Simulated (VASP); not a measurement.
# AlH₂ClO: constrained RPA: how the levels kept from screening move one pair's Coulomb integrals

AlH₂ClO, molecule in box, 5 atoms in the cell. PBE, constrained RPA for the effective Coulomb interaction; PAW potentials O_GW, Al_GW, Cl_GW, H_GW (PBE set).

Room added around the molecule (Å): 8; Target states: HOMO and LUMO; Empty bands asked for: 346; Cutoff of the response function (eV): 80.

## Input

INCAR.step1:
```
ALGO = Normal
EDIFF = 1E-7
ENCUT = 420
GGA = PE
ISMEAR = -1
LASPH = T
LCHARG = F
LWAVE = T
NELM = 150
PREC = Accurate
SIGMA = 0.02
```

INCAR.step2, as INCAR.step1 but for:
```
- NELM = 150
+ LOPTICS = T
+ NBANDS = 355
+ NELM = 40
+ NELMIN = 12
```

INCAR.step3:
```
ALGO = CRPA
ENCUT = 420
ENCUTGW = 80
GGA = PE
ISMEAR = -1
LASPH = T
LCHARG = F
LOCALIZED_BASIS = BLOCH
LWAVE = F
NBANDS = 356
NTARGET_STATES = 9 10
PREC = Accurate
PRECFOCK = Fast
SIGMA = 0.02
```

INCAR.step4, as INCAR.step3 but for:
```
+ NCRPA_BANDS = 9 10
```

INCAR.step5 to INCAR.step6 change the same tag again: NCRPA_BANDS = 8 9 10 11, 7 8 9 10 11 12.

KPOINTS:
```
k-points
0
Gamma
  1 1 1
```

POSCAR:
```
AlH2ClO
1.0
   11.0500000000      0.0000000000      0.0000000000
    0.0000000000     11.1700000000      0.0000000000
    0.0000000000      0.0000000000      9.3300000000
O Al Cl H
1 1 1 2
Direct
    0.4170045300      0.5457564900      0.4452250800
    0.5564705900      0.5291047500      0.5150964600
    0.6183619900      0.3580841500      0.5713987100
    0.3618552000      0.4812981200      0.4286012900
    0.6381448000      0.6419158500      0.5370364500
```

Commands (each step's output is kept before the next begins):
```
cat potpaw_PBE.64/O_GW/POTCAR potpaw_PBE.64/Al_GW/POTCAR potpaw_PBE.64/Cl_GW/POTCAR potpaw_PBE.64/H_GW/POTCAR > POTCAR
cp INCAR.step1 INCAR
mpirun -np 4 vasp_std > vasp.out
cp INCAR.step2 INCAR
mpirun -np 4 vasp_std > vasp.out
cp INCAR.step3 INCAR
mpirun -np 4 vasp_std > vasp.out
rm WFULL*.tmp
cp INCAR.step4 INCAR
mpirun -np 4 vasp_std > vasp.out
rm WFULL*.tmp
cp INCAR.step5 INCAR
mpirun -np 4 vasp_std > vasp.out
rm WFULL*.tmp
cp INCAR.step6 INCAR
mpirun -np 4 vasp_std > vasp.out
```

## Result

- Smallest screened Coulomb mean in the table (eV): 6.44
- Largest (eV): 6.51

The same integrals with different levels kept from screening:

| Transitions left out of the screening | Number of target states | Screened Coulomb mean (eV) | Screened exchange between states (eV) | Bare exchange between states (eV) |
|---|---|---|---|---|
| nothing | 2 | 6.44 | 0.08 | 0.11 |
| HOMO and LUMO (bands 9 to 10) | 2 | 6.44 | 0.08 | 0.11 |
| HOMO-1 to LUMO+1 (bands 8 to 11) | 2 | 6.46 | 0.08 | 0.11 |
| HOMO-2 to LUMO+2 (bands 7 to 12) | 2 | 6.51 | 0.08 | 0.11 |

Target levels:

| Band | Energy (eV) | Occupation |
|---|---|---|
| 9 | -7.34 | 1.00 |
| 10 | -1.21 | 0.00 |

Limits: another level lies only 0.14 eV from the targets, so small changes of the settings can swap it in.

VASP 6.6.1 took 140 s on 4 cores (AMD EPYC 9R45 (Zen 5)), a shared host.
